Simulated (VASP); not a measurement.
Given:

```yaml
crystal:
  lattice:
    - [0.00000, 2.82865, 2.82865]
    - [2.82865, 0.00000, 2.82865]
    - [2.82865, 2.82865, 0.00000]
  atoms:
    - { symbol: Zn, position: [0.00000, 0.00000, 0.00000] }
    - { symbol: Se, position: [0.25000, 0.25000, 0.25000] }
```

Method: r2SCAN meta-GGA, VASP's PBE PAW potentials (set 64) (plane waves; VASP). Settings: 480 eV cut-off, 10×10×10 Γ-centred mesh, Gaussian smearing of 0.050 eV, potentials Zn Se.

Each row applies one change to this cell, which was relaxed at other settings and keeps the small stress of the first row; at a fixed cut-off the stress holds a Pulay part, so it need not integrate to ΔE exactly. Stress is in GPa, positive when the cell is compressed; gaps are those on the k-mesh, and 0.00 means metallic. Shears of opposite sign are equivalent by symmetry in this crystal, so the differences in magnitude between the + and - rows, such as the step up in ΔE, σxx and σyy from -1.0 % on, are a numerical artefact, not a physical effect.

```csv
change,ΔE (meV/atom),σxx,σyy,σzz,"largest shear component, with its sign (GPa)",gap (eV)
none,0.0,0.34,0.34,0.34,0.00,1.89
shear strain γ_xy = +0.5 % with the ions relaxed,0.1,0.35,0.35,0.35,-0.19,1.88
shear strain γ_xy = -0.5 % with the ions relaxed,0.1,0.35,0.35,0.35,0.19,1.88
shear strain γ_xy = +1.0 % with the ions relaxed,0.3,0.35,0.35,0.35,-0.39,1.86
shear strain γ_xy = -1.0 % with the ions relaxed,0.4,0.39,0.39,0.35,0.41,1.86
shear strain γ_xy = +1.5 % with the ions relaxed,0.6,0.35,0.35,0.35,-0.59,1.84
shear strain γ_xy = -1.5 % with the ions relaxed,0.8,0.40,0.40,0.35,0.60,1.84
shear strain γ_xy = +2.0 % with the ions relaxed,1.1,0.35,0.35,0.35,-0.80,1.82
shear strain γ_xy = -2.0 % with the ions relaxed,1.3,0.40,0.40,0.35,0.80,1.82
shear strain γ_xy = +2.5 % with the ions relaxed,1.8,0.36,0.36,0.36,-1.01,1.81
shear strain γ_xy = -2.5 % with the ions relaxed,1.9,0.40,0.40,0.35,1.00,1.81
shear strain γ_xy = +3.0 % with the ions relaxed,?,?,?,?,?,?
shear strain γ_xy = -3.0 % with the ions relaxed,?,?,?,?,?,?
```

Q: Fill in the missing entries.

A: 
- shear strain γ_xy = -3.0 % with the ions relaxed, ΔE (meV/atom): 2.7
- shear strain γ_xy = -3.0 % with the ions relaxed, σxx: 0.40
- shear strain γ_xy = -3.0 % with the ions relaxed, σyy: 0.40
- shear strain γ_xy = -3.0 % with the ions relaxed, σzz: 0.35
- shear strain γ_xy = -3.0 % with the ions relaxed, largest shear component, with its sign (GPa): 1.21
- shear strain γ_xy = -3.0 % with the ions relaxed, gap (eV): 1.79
- shear strain γ_xy = +3.0 % with the ions relaxed, ΔE (meV/atom): 2.5
- shear strain γ_xy = +3.0 % with the ions relaxed, σxx: 0.36
- shear strain γ_xy = +3.0 % with the ions relaxed, σyy: 0.36
- shear strain γ_xy = +3.0 % with the ions relaxed, σzz: 0.36
- shear strain γ_xy = +3.0 % with the ions relaxed, largest shear component, with its sign (GPa): -1.22
- shear strain γ_xy = +3.0 % with the ions relaxed, gap (eV): 1.79

Failed runs are left out, and for metals the shear rows, which the mesh's noise covers.

The compound is ZnSe in the zinc blende structure.
